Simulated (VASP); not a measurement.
Input:

```
CELL_PARAMETERS angstrom
      0.00000     2.83228     2.83228
      2.83228     0.00000     2.83228
      2.83228     2.83228     0.00000
ATOMIC_POSITIONS crystal
  Ba 0.00000 0.00000 0.00000
  F  0.25000 0.25000 0.25000
  F  0.75000 0.75000 0.75000
```

Computed with PBEsol GGA, VASP's PBE PAW potentials (set 64) (plane waves; VASP). Run with 620 eV cut-off, 7×7×7 Γ-centred mesh, Gaussian smearing of 0.050 eV, potentials Ba_sv F.

Energy and stress use the plane-wave basis of the starting cell.

**Question.** The ions, cell shape and volume at an external pressure of 45.0 GPa are relaxed. Predict the relaxed structure.

**Answer.** 
```
CELL_PARAMETERS angstrom
      0.00000     2.76775     2.76775
      2.76775     0.00000     2.76775
      2.76775     2.76775     0.00000
ATOMIC_POSITIONS crystal
  Ba 0.00000 0.00000 0.00000
  F  0.25000 0.25000 0.25000
  F  0.75000 0.75000 0.75000
```
Space group Fm-3m (225), at a tolerance of 0.03 Å.

**Question.** How do energy and volume change from the first to the last step?

**Answer.** The energy (σ→0) changes by +233.8 meV/atom and the volume by -6.7 %, in 4 ionic steps.

| step | E(σ→0) (eV) | max force (eV/Å) | pressure (GPa) | volume (Å³) |
|---|---|---|---|---|
| 1 | -16.6386 | 0.000 | 30.01 | 45.44 |
| 2 | -13.6253 | 0.000 | 90.96 | 36.74 |
| 3 | -15.9710 | 0.000 | 44.19 | 42.53 |
| 4 | -15.9372 | 0.000 | 44.84 | 42.40 |

The compound is BaF2 in the fluorite structure. This run relaxes it under an external pressure of 45 GPa, where fluorite is no longer the stable phase: BaF2 changes to denser structures (cotunnite type first) at much lower pressure. Symmetry was kept, so distortions that lower it aren't found.
